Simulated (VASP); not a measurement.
# RbSb2: equation of state with PBE

The system is RbSb2.

```
Rb Sb
1.0
     2.33483    1.34801    6.51960
    -2.33483    1.34801    6.51960
     0.00000   -2.69603    6.51960
Rb Sb
1 2
Direct
  0.50000 0.50000 0.50000
  0.69676 0.69676 0.69676
  0.30324 0.30324 0.30324
```

The cell was built by a generator and needn't be a form met in nature.

- Program: VASP 6.6.1
- Task: equation of state
- Functional: PBE
- Potentials or basis: VASP PAW PBE potentials, release 64 (Rb_sv, Sb)
- Cutoff: 520 eV
- k mesh: 7 × 7 × 7
- Occupations: fermi-dirac, width 0.05 eV
- Spin: no spin polarisation

- Equilibrium volume: 43.28 Å³/atom
- Bulk modulus at fixed shape and positions: 23 GPa
- Pressure derivative of the bulk modulus: 4.1

Energy against volume, from the lowest point:
```
volume (Å³/atom)  energy (meV/atom)
          38.577              44.87
          39.398              29.47
          40.219              17.65
          41.039               9.09
          41.860               3.47
          42.681               0.53
          43.502               0.00
```

All runs of the series together: 25 min on 1 thread of AMD EPYC 7R43 64-Core Processor (Zen 3), on a shared host.

Caveat: the cell was scaled at fixed shape and fractional positions, which overstates the stiffness of a crystal with free parameters, most of all of layers and chains. The run has no spin-orbit coupling, so splittings on Sb are missing.
